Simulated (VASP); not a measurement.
VASP runs on MgCoF6 (space group R-3) share one base input (LDA (Ceperley-Alder, Perdew-Zunger), plane waves, VASP's LDA PAW potentials (set 64)) and change the settings named in each case.

**INCAR**
```
SYSTEM = MgCoF6
PREC = Accurate; ENCUT = 400; LREAL = .FALSE.
LASPH = .TRUE.
EDIFF = 1E-6; NELM = 100; ALGO = Normal
LMAXMIX = 4
ISMEAR = -1; SIGMA = 0.01
ISPIN = 2
ISIF = 2
LWAVE = .FALSE.; LCHARG = .FALSE.; LORBIT = 11
```

KPOINTS:
```
Regular mesh
0
gamma
 4 4 4
```

POSCAR:
```
MgCoF6
1
    2.5092000000     1.4486870000     4.4313770000
   -2.5092000000     1.4486870000     4.4313770000
    0.0000000000    -2.8973750000     4.4313770000
Mg Co F
1 1 6
Direct
  0.5000000000   0.5000000000   0.5000000000
  0.0000000000   0.0000000000   0.0000000000
  0.8736100000   0.2401970000   0.6456400000
  0.1263900000   0.7598030000   0.3543600000
  0.6456400000   0.8736100000   0.2401970000
  0.3543600000   0.1263900000   0.7598030000
  0.2401970000   0.6456400000   0.8736100000
  0.7598030000   0.3543600000   0.1263900000
```

POTCAR, in this order: Mg Co F (LDA.64 set). Program: vasp_std. The INCAR's line for the spin-polarised start is left out here.

```
change                                                                        E (eV/atom)  P (GPa)  largest force (eV/Å)  gap on the mesh (eV)  moment (μB)  −TS (eV)
----------------------------------------------------------------------------  -----------  -------  --------------------  --------------------  -----------  --------
base run                                                                          -5.2227   -13.86                 0.125                  0.04         5.16   -0.0010
GGA = PS, POTCAR Mg Co F (PBE.64 set)                                             -4.8868    -9.62                 0.207                  0.20         5.00    0.0000
KPOINTS 3×3×3 Γ-centred mesh (not converged)                                      -5.2226   -13.86                 0.109                  0.00         4.74   -0.0062
LDAU = .TRUE., LDAUJ = 0 0 0, LDAUL = -1 2 -1, LDAUTYPE = 2, LDAUU = 0 6.0 0      -4.8828   -19.39                 0.712                  1.60         5.00    0.0000
```
 Energies of different potentials or functionals have different zeros.  The run has a spin-polarised start. The cell's one Co was started at 3 μB (ferromagnetic order), and every case ended at or near the high-spin d⁵ state; a low-spin start and other spin orders were not tried, so this need not be the ground state. In plain LDA the solution is metallic, with a non-integer moment: the 0.04 eV gap is only a level spacing on the mesh, and the moment is not shown to be converged at 4×4×4 either.

The structure comes from a computed database's MgCoF6 entry; how it stands against other phases isn't given here. The cell was not relaxed at this level.
